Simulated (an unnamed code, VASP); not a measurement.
# GaN: VASP beside the unnamed code

One calculation is typed for both programs; each brings its own data sets. How far apart do they land? The cell is generated by rule, not measured, and may not be a known phase. The structure shown is the end of the unnamed-code relaxation below.

Method: plane waves, with VASP 6.6.1 beside it; LDA, in the unnamed code.

The structure was built from a prototype and need not be the compound's stable phase.

## Step 1: The starting structure

It takes space group I4/mmm (No. 139, tetragonal). The conventional cell has a = 3.012 Å, b = 3.012 Å, c = 4.111 Å, α = 90.00°, β = 90.00°, γ = 90.00°. N has 6 Ga at 2.06 to 2.13 Å nearest. Ga has 6 N at 2.06 to 2.13 Å nearest. Farther neighbours and most contacts between anions are not listed.

## Step 2: unnamed code: relaxation, LDA

The unnamed code runs on its default PAW (the set named soft_2) files.

This run makes the geometry at which the two programs are then compared.

input.yaml

```yaml
crystal:
  lattice:
    - [3.012, 0.0, 0.0]
    - [0.0, 3.012, 0.0]
    - [0.0, 0.0, 4.2772721251]
  atoms:
    - { symbol: "N", position: [0.0, 0.0, 0.0] }
    - { symbol: Ga, position: [0.5, 0.5, 0.0] }
    - { symbol: "N", position: [0.5, 0.5, 0.5] }
    - { symbol: Ga, position: [0.0, 0.0, 0.5] }
kpoints:
  mp_grid: { grid: [8, 8, 6] }
scf:
  occupations: { method: fixed }
  max_iter: 120
hamiltonian:
  xc: lda
output: {}
relax:
  f_tol: 0.01
  max_steps: 40
  cell: { fix: [a, b, angles] }
```

Command:

```console
$ dft run input.yaml --threads 4 --pin off --max-ram 10240MiB --backend cpu --events-out ev --progress --plain --runs-dir out
```

Numbers of over 12 decimals in the logs are rounded to 6 here.

Output:

```text
Engine: dft, x86_64-unknown-linux-gnu
Pseudopotentials: kind: paw
Pseudopotential: N, paw, valence charge 5, recommended cutoff 420 eV (normal), N.paw
Pseudopotential: Ga, paw, valence charge 13, recommended cutoff 420 eV (normal), Ga.paw
Functional definition: SPW92
  exchange = slater_x
  correlation = pw_c
Crystal: 4 atoms, lattice volume = 38.804 Å³
Basis set: ecut = 420 eV, 735 PW (Γ)
Bands: 22, of which v1, the nominal top of the filled ones, is band 18 counted from 1 (17 counted from 0)
Symmetry: 32 space group operations
Space group: I4/mmm (ITA 139), of the structure as read, at distance tolerance 3.4e-5 Å
k-points: 60 of 384
Non-local potential: N, projectors of the file, l = 0: 2, l = 1: 2, l = 2: 1
Non-local potential: Ga, projectors of the file, l = 0: 2, l = 1: 2, l = 2: 3, l = 3: 1
PAW form: soft (Blöchl's): semilocal exchange-correlation on the pseudo side does not see the compensation charge
PAW frozen core: N, regenerated for the run's functional, and the local potential with it (the file was generated under x = pbe(κ = 0.804, μ = 0.219515), c = pbe(β = 0.066725))
PAW frozen core: Ga, regenerated for the run's functional, and the local potential with it (the file was generated under x = pbe(κ = 0.804, μ = 0.219515), c = pbe(β = 0.066725))
PAW one-centre angular grid: N, 110 points (default); XC on 64 Gauss nodes
PAW one-centre angular grid: Ga, 590 points (default); XC on 64 Gauss nodes
Initial density: superposition of atomic densities (neutral atoms: chi_scale 0, normalization atom), corrected by the library's trained network
Initial wavefunctions: pseudopotential atomic-orbital guess
Functional: x = slater, c = lda
SCF iter   1: F=—  HF=-8162.347807 eV  |F-HF|=—  |Δ(HF+E_count)|=         —  Δρ=1.33e-2  dr2=6.59e-2  ethr=1.77e-3  ⟨swp⟩=4.4  Hψ=4746  notcnv=0  defer=90
preconditioner: auto → none  [insulator: Δε(μ)=0.028 eV  Ē_g=16.800 eV  n_scr=14 (ndim 8)  ℏωp=35.8 eV  f_vac=0.000  ε∞_Penn≈5.5]
SCF iter   2: F=—  HF=-8162.330958 eV  |F-HF|=—  |Δ(HF+E_count)|=   1.68e-2  Δρ=6.43e-3  dr2=1.08e-2  ethr=1.83e-4  ⟨swp⟩=2.0  Hψ=2242  notcnv=0  defer=120
SCF iter   3: F=—  HF=-8162.327566 eV  |F-HF|=—  |Δ(HF+E_count)|=   3.39e-3  Δρ=1.61e-3  dr2=4.49e-4  ethr=3.01e-5  ⟨swp⟩=2.0  Hψ=1856  notcnv=0  defer=120
SCF iter   4: F=—  HF=-8162.327403 eV  |F-HF|=—  |Δ(HF+E_count)|=   1.63e-4  Δρ=5.87e-4  dr2=4.30e-5  ethr=1.25e-6  ⟨swp⟩=2.8  Hψ=2365  notcnv=0  defer=111
SCF iter   5: F=—  HF=-8162.327380 eV  |F-HF|=—  |Δ(HF+E_count)|=   2.29e-5  Δρ=2.81e-5  dr2=9.07e-8  ethr=1.19e-7  ⟨swp⟩=2.1  Hψ=2366  notcnv=0  defer=3
SCF iter   6: F=-8162.327380 eV  HF=-8162.327380 eV  |F-HF|=5.35e-9  |Δ(HF+E_count)|=   2.12e-8  Δρ=5.04e-6  dr2=4.68e-9  ethr=2.52e-10  ⟨swp⟩=4.0  Hψ=4715  notcnv=0
SCF 1 converged in 6 iterations: F = -8162.327380 eV  dr2 = 4.68e-9
  greatest PAW one-centre occupation: 0.997 electrons in one spin orbital (limit 2), on the Ga atom at site 3 (counted from 0), in its partial waves of l = 2
relax step   1: F+E_penalty+E_count = -8162.32737990 eV  Δ(F+E_penalty+E_count) = +0.000e0 eV  max|allowed force component| = 5.688e-30 eV/Å  Δτ_max = 0.0000 Å  P = -13.032 GPa  Ω = 38.804 Å³  fix = [a, b, alpha, beta, gamma]  reactions: a -12.847, b -12.847 GPa  (6 SCF iters, dr2 threshold 1.00e-7 eV, accepted)
[...]
relax step   4: F+E_penalty+E_count = -8162.40096790 eV  Δ(F+E_penalty+E_count) = -8.979e-4 eV  max|allowed force component| = 2.465e-30 eV/Å  Δτ_max = 0.0000 Å  P = -4.378 GPa  Ω = 37.326 Å³  energy of the carried Pulay correction = +7.026e-3 eV  fix = [a, b, alpha, beta, gamma]  reactions: a -6.558, b -6.558 GPa  (5 SCF iters, dr2 threshold 4.00e-7 eV, accepted)
[...]
relax step   5: F+E_penalty+E_count = -8162.39573587 eV  Δ(F+E_penalty+E_count) = +5.232e-3 eV  max|allowed force component| = 1.319e-30 eV/Å  Δτ_max = 0.0000 Å  P = -4.583 GPa  Ω = 37.326 Å³  fix = [a, b, alpha, beta, gamma]  reactions: a -6.680, b -6.680 GPa  stress off target by 3.91e-1 GPa on what of the cell is left free  SCF on the basis re-selected at this cell (its energy is not comparable with the rows above)  (6 SCF iters)
[...]
relax step   6: F+E_penalty+E_count = -8162.39594261 eV  Δ(F+E_penalty+E_count) = -2.067e-4 eV  max|allowed force component| = 1.479e-30 eV/Å  Δτ_max = 0.0000 Å  P = -4.346 GPa  Ω = 37.292 Å³  energy of the carried Pulay correction = +1.648e-4 eV  fix = [a, b, alpha, beta, gamma]  reactions: a -6.518, b -6.518 GPa  (3 SCF iters, dr2 threshold 3.81e-7 eV, accepted)
[...]
relax step   7: F+E_penalty+E_count = -8162.39570404 eV  Δ(F+E_penalty+E_count) = +2.386e-4 eV  max|allowed force component| = 2.391e-30 eV/Å  Δτ_max = 0.0000 Å  P = -4.350 GPa  Ω = 37.292 Å³  fix = [a, b, alpha, beta, gamma]  reactions: a -6.519, b -6.519 GPa  stress off target by 1.24e-2 GPa on what of the cell is left free  SCF on the basis re-selected at this cell (its energy is not comparable with the rows above)  (5 SCF iters)
basis re-selected at this cell: Δ(F+E_penalty+E_count) = +2.386e-4 eV, ΔP = -0.004 GPa vs the last step (what re-selecting the basis moved, of the pressure what is left beyond the Pulay correction that the steps carried, after the strain that the cell walked since its last selection, with what the two solves' SCF thresholds leave and, on support functions, any second-order correction that the steps lacked; it is no m [...]
SCF converged after 5 iterations
Free energy (F): -8162.395704 eV
Harris-Foulkes:  -8162.395704 eV  (|F-HF|=9.09e-12)
Internal energy: -8162.395704 eV  (E = F + TS)
E sigma→0 (E₀):  -8162.395704 eV
Fermi energy:    12.992866 eV
--- Per-component energies (eV) ---
  E_band       = 87.844328
  E_kinetic    = 496.967400
  E_local      = -3322.147015  (includes V_loc(G=0)·N_el)
  E_nonlocal   = 960.437412
  E_hartree    = 1557.895142
  E_xc         = -255.889039
  E_vxc        = -269.006076  (∫ρ·V_xc dr)
  E_paw        = -4077.005778  (= ΣΔE_a)
  E_vpaw       = -894.197480  (= ΣTr[D̂ρ^β])
  E_aug_tail   = -0.000085  (compensation charges beyond the density's cutoff)
  E_ewald      = -3526.270788
  E_core_change = 3.617048  (= ΣΔE_core)
  E_smearing   = -0.000000  (= −TS)
  E_closure    = 0.000000  (closes the sum)
  Σ components = -8162.395704   (vs F -8162.395704, Δ=0.00e0)
--- Forces (eV/Å), atoms counted from 1 ---
  atom   1  N      0.00000000    -0.00000000     0.00000000
  atom   2  Ga    -0.00000000    -0.00000000     0.00000000
  atom   3  N     -0.00000000     0.00000000     0.00000000
  atom   4  Ga     0.00000000     0.00000000     0.00000000
  max |Σ_I F_I| component: 1.48e-30 eV/Å
--- Stress (GPa, compression-positive) ---
       -6.518974       0.000000       0.000000
        0.000000      -6.518974       0.000000
        0.000000       0.000000      -0.012414
  P = ⅓ Tr σ = -4.3501 GPa (-43.501 kbar)
--- Relaxed structure (5 steps of the walk, 5 accepted, 2 SCFs on fresh bases) ---
  F+E_penalty+E_count = -8162.39570404 eV   max|allowed force component| = 2.391e-30 eV/Å   (the final SCF, on the basis selected at the relaxed cell)
  cell:  # Å, volume = 37.2917 Å³
    - [3.012, 0, 0.0]
    - [0, 3.012, 0.0]
    - [0.0, 0.0, 4.110566]
  atoms:
    - { symbol: N, position: [0, 0, 0.0] }
    - { symbol: Ga, position: [0.5, 0.5, 0.0] }
    - { symbol: N, position: [0.5, 0.5, 0.500000] }
    - { symbol: Ga, position: [0, 0, 0.500000] }
```

Elapsed: 4.5 s, on 4 threads of Intel Xeon Platinum 8259CL at 2.50GHz (Skylake/Cascade Lake), shared host; peak memory 0.44 GiB.

Reading the cycles: dr2 is the Hartree energy of the density residual (eV), the measure of convergence; HF is the Harris–Foulkes estimate of the energy, which meets the free energy F at convergence.

## Step 3: VASP: single point, LDA

The same cell, functional (in two slightly different forms) and mesh now go to VASP, with its own data sets.

Lines of VASP's logs that name or quote its potential files are left out.

INCAR

```
SYSTEM = GaN
PREC = Accurate
ENCUT = 600
EDIFF = 1E-06
NELM = 120
ISMEAR = 0
SIGMA = 0.01
LREAL = .FALSE.
ALGO = Normal
GGA = CA
NBANDS = 24
LORBIT = 11
LWAVE = .FALSE.
LCHARG = .FALSE.
ISIF = 2
LASPH = .TRUE.
GGA_COMPAT = .FALSE.
EFERMI = MIDGAP
```

POSCAR

```
GaN
1.0
    3.0120000000      0.0000000000      0.0000000000
    0.0000000000      3.0120000000      0.0000000000
    0.0000000000      0.0000000000      4.1105664515
N Ga
2 2
Direct
    0.0000000000      0.0000000000      0.0000000000
    0.5000000000      0.5000000000      0.5000000000
    0.5000000000      0.5000000000      0.0000000000
    0.0000000000      0.0000000000      0.5000000000
```

KPOINTS

```
Automatic mesh
0
Gamma
8 8 6
0 0 0
```

PAW data sets: N and Ga_d (LDA family, release 64).

Command:

```console
$ mpirun -np 1 vasp_std
```

Output:

```text
[banner, memory and clock lines left out]
running    1 mpi-ranks, on    1 nodes
 distrk:  each k-point on    1 cores,    1 groups
 distr:  one band on    1 cores,    1 groups

 POSCAR found type information on POSCAR N Ga
 POSCAR found :  2 types and       4 ions
 LDA part: xc-table for (Slater(with rela. corr.)+CA(PZ))
 , standard interpolation
 POSCAR, INCAR and KPOINTS ok, starting setup
 FFT: planning ... GRIDC
 FFT: planning ... GRID_SOFT
 FFT: planning ... GRID
 WAVECAR not read
 entering main loop
       N       E                     dE             d eps       ncg     rms          rms(c)
DAV:   1     0.254685844063E+03    0.25469E+03   -0.19609E+04  3240   0.318E+03
DAV:   2    -0.238871022808E+00   -0.25492E+03   -0.24442E+03  3128   0.528E+02
DAV:   3    -0.289606976772E+02   -0.28722E+02   -0.28312E+02  3264   0.138E+02
DAV:   4    -0.298098693011E+02   -0.84917E+00   -0.84687E+00  3784   0.246E+01
DAV:   5    -0.298216881890E+02   -0.11819E-01   -0.11813E-01  3248   0.282E+00    0.102E+01
DAV:   6    -0.261604500013E+02    0.36612E+01   -0.10886E+01  5008   0.547E+01    0.291E+00
DAV:   7    -0.261961536522E+02   -0.35704E-01   -0.13810E+00  3016   0.798E+00    0.226E+00
DAV:   8    -0.261619321875E+02    0.34221E-01   -0.24365E-01  4648   0.622E+00    0.937E-01
DAV:   9    -0.261413765086E+02    0.20556E-01   -0.80180E-02  4664   0.482E+00    0.204E-01
DAV:  10    -0.261418966595E+02   -0.52015E-03   -0.42632E-03  3440   0.545E-01    0.437E-02
DAV:  11    -0.261418408056E+02    0.55854E-04   -0.29071E-04  4664   0.378E-01    0.534E-03
DAV:  12    -0.261418440093E+02   -0.32037E-05   -0.33076E-05  3240   0.437E-02    0.640E-03
DAV:  13    -0.261418431896E+02    0.81968E-06   -0.52704E-06  3408   0.348E-02
   1 F= -.26141843E+02 E0= -.26141843E+02  d E =-.123592-108
```

OUTCAR, selected parts (step 3):

```text
ion  position               nearest neighbor table
   1  0.000  0.000  0.000-   4 2.06   4 2.06   3 2.13   3 2.13   3 2.13   3 2.13
   2  0.500  0.500  0.500-   3 2.06   3 2.06   4 2.13   4 2.13   4 2.13   4 2.13
   3  0.500  0.500  0.000-   2 2.06   2 2.06   1 2.13   1 2.13   1 2.13   1 2.13
   4  0.000  0.000  0.500-   1 2.06   1 2.06   2 2.13   2 2.13   2 2.13   2 2.13

  LATTYP: Found a simple tetragonal cell.
 ALAT       =     3.0120000000
 C/A-ratio  =     1.3647298976

 Subroutine GETGRP returns: Found 16 space group operations
 (whereof 16 operations were pure point group operations)

The static configuration has the point symmetry D_4h.

 Found     60 irreducible k-points:

   k-points           NKPTS =     60   k-points in BZ     NKDIM =     60   number of bands    NBANDS=     24

   dimension x,y,z NGX =    24 NGY =   24 NGZ =   36
   dimension x,y,z NGXF=    48 NGYF=   48 NGZF=   72

   ENCUT  =  600.0 eV  44.10 Ry    6.64 a.u.   6.02  6.02  8.21*2*pi/ulx,y,z

   NELECT =      36.0000    total number of electrons

 k-points in reciprocal lattice and weights: Automatic mesh
   0.00000000  0.00000000  0.00000000       0.003
   0.12500000  0.00000000  0.00000000       0.010
   0.25000000  0.00000000  0.00000000       0.010
   0.37500000  0.00000000  0.00000000       0.010
   0.50000000  0.00000000  0.00000000       0.005
   0.12500000  0.12500000  0.00000000       0.010
   0.25000000  0.12500000  0.00000000       0.021
   0.37500000  0.12500000  0.00000000       0.021
   0.50000000  0.12500000  0.00000000       0.010
[...]
0.50000000  0.37500000  0.50000000       0.010
   0.50000000  0.50000000  0.50000000       0.003

 average (electrostatic) potential at core
       1 -59.3498       2 -59.3498       3 -62.7156       4 -62.7156

 E-fermi :   7.9411

 k-point     1 :       0.0000    0.0000    0.0000
  band No.  band energies     occupation
    ...
     14       4.5652      2.00000
     15       4.5652      2.00000
     16       7.0570      2.00000
     17       7.4048      2.00000
     18       7.4048      2.00000
     19       8.0968      0.00000
     20      10.2933      0.00000
     21      15.3320      0.00000
     22      20.0227      0.00000
     23      22.0228      0.00000
    ...

 k-point     2 :       0.1250    0.0000    0.0000
  band No.  band energies     occupation
    ...
     14       3.4892      2.00000
     15       4.8120      2.00000
     16       6.3550      2.00000
     17       6.8452      2.00000
     18       7.5156      2.00000
     19       9.1094      0.00000
     20      11.2512      0.00000
     21      15.8183      0.00000
     22      19.8184      0.00000
     23      20.4511      0.00000
    ...

 k-point     3 :       0.2500    0.0000    0.0000
  band No.  band energies     occupation
    ...
     14       2.0599      2.00000
     15       4.6436      2.00000
     16       5.4925      2.00000
     17       6.1933      2.00000
     18       7.7401      2.00000
     19      10.6399      0.00000
     20      12.7474      0.00000
     21      16.5901      0.00000
     22      18.2509      0.00000
     23      18.7659      0.00000
    ...

  Total       -1.2566343     -1.2566343      0.3385577      0.0000000      0.0000000      0.0000000
  in kB      -53.9893230    -53.9893230     14.5456011      0.0000000      0.0000000      0.0000000
  external PRESSURE =     -31.1443483 kB  Pullay stress =       0.0000000 kB

  energy-cutoff  :      600.00
  volume of cell :       37.29
      direct lattice vectors                 reciprocal lattice vectors
     3.012000000  0.000000000  0.000000000     0.332005312  0.000000000  0.000000000
     0.000000000  3.012000000  0.000000000     0.000000000  0.332005312  0.000000000
     0.000000000  0.000000000  4.110566452     0.000000000  0.000000000  0.243275474

 POSITION                                       TOTAL-FORCE (eV/Angst)
 -----------------------------------------------------------------------------------
      0.00000      0.00000      0.00000        -0.000000     -0.000000     -0.000000
      1.50600      1.50600      2.05528        -0.000000     -0.000000     -0.000000
      1.50600      1.50600      0.00000         0.000000      0.000000      0.000000
      0.00000      0.00000      2.05528        -0.000000     -0.000000     -0.000000
 -----------------------------------------------------------------------------------
    total drift:                                0.000000     -0.000000     -0.000000

  FREE ENERGIE OF THE ION-ELECTRON SYSTEM (eV)
  ---------------------------------------------------
  free  energy   TOTEN  =       -26.1418431896 eV

  energy  without entropy=      -26.1418431896  energy(sigma->0) =      -26.14184319

 total charge
# of ion       s       p       d       tot
------------------------------------------
    1        1.224   2.469   0.000   3.693
    2        1.224   2.469   0.000   3.693
    3        0.731   0.767  10.207  11.705
    4        0.731   0.767  10.207  11.705
--------------------------------------------------
tot          3.909   6.472  20.414  30.795

[... 3 further parts left out ...]
```

The run ends at a pressure of -3.11 GPa.

## Step 4: Side by side

Known differences besides the potentials themselves: the two LDA forms differ slightly; fixed occupations in the unnamed code, narrow Gaussian smearing in VASP; the cutoff is 420 eV in the unnamed code and 600 eV in VASP; VASP's log shows a relativistic correction to its local exchange, the unnamed code's none; the unnamed code's pressure holds a Pulay correction, VASP's none. Total energies have different zeros and are not compared.

Both answers:

```csv
quantity,unnamed code,VASP,difference
pressure (GPa),-4.35,-3.11,-1.24
gap on the k mesh (eV),0.292,0.311,-0.019
```

A gap on the mesh is an upper bound, since the band edges may lie between its points.

## Step 5: What came out

```yaml
difference_in_pressure_single_point_lda: -1.2 GPa
```

**Reading.** The difference in pressure is -1.2 GPa (single point, LDA), beyond the 1 GPa picked in this series as the mark of a large difference. What causes the difference of the single point, LDA pair stays open here. How closely two codes agree says nothing of how well the functional describes the real material.

[Lines on the potential files, build, host, timing and source positions are cut from VASP's logs without a mark.]

[Logs are printed without paths, hosts, clocks, repeated set-up lines and the standing remarks that a program may print on its own settings, such as how far it seeks lower states.]

[Hosts, paths, dates, database ids (printed as entryN), source tags and the programs' standing remarks are cut or masked in the printed files.]

[VASP runs that did not converge can be left out without a line of their own.]
